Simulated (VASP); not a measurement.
Given:

```
CrO2
1.0
    4.34305     0.00000     0.00000
    0.00000     4.34305     0.00000
    0.00000     0.00000     2.87018
Cr O
2 4
Direct
  0.00000   0.00000   0.50000
  0.50000   0.50000   0.00000
  0.19726   0.19726   0.00000
  0.80274   0.80274   0.00000
  0.30274   0.69726   0.50000
  0.69726   0.30274   0.50000
```

The numbers are results of PBE GGA, VASP's PBE PAW potentials (set 64) (plane waves; VASP), not measurements. Run with 400 eV cut-off, 5×5×7 Γ-centred mesh, Fermi-Dirac smearing of 0.14 eV, potentials Cr_pv O.

At this cut-off the stress carries a Pulay error, which pulls relaxed volumes low. The run has a spin-polarised start. It ended ferromagnetic (3.99 μB per cell). Other spin orders were not tried in this run.

**Question.** Give the force on each atom (eV/Å).

**Answer.** 
```json
[
 {"atom": "Cr1", "Fx": "0.000", "Fy": "0.000", "Fz": "0.000"},
 {"atom": "Cr2", "Fx": "0.000", "Fy": "0.000", "Fz": "0.000"},
 {"atom": "O3", "Fx": "0.063", "Fy": "0.063", "Fz": "0.000"},
 {"atom": "O4", "Fx": "-0.063", "Fy": "-0.063", "Fz": "0.000"},
 {"atom": "O5", "Fx": "-0.063", "Fy": "0.063", "Fz": "0.000"},
 {"atom": "O6", "Fx": "0.063", "Fy": "-0.063", "Fz": "0.000"}
]
```

**Question.** Give the stress tensor in GPa (positive for a compressed cell).

**Answer.** 
```
10.01   0.00   0.00
 0.00  10.01   0.00
 0.00   0.00  11.12
```
The pressure is its mean diagonal, 10.38 GPa.

The structure is a computed database's CrO2 entry (rutile type) with its cell scaled away from the entry's own size, so the stress isn't that of the entry itself; how the phase stands against other phases isn't given here. The cell was not relaxed at this level. The k-mesh is coarse (spacing up to 0.31 per Å, 2π included), so the numbers may not be converged in it.
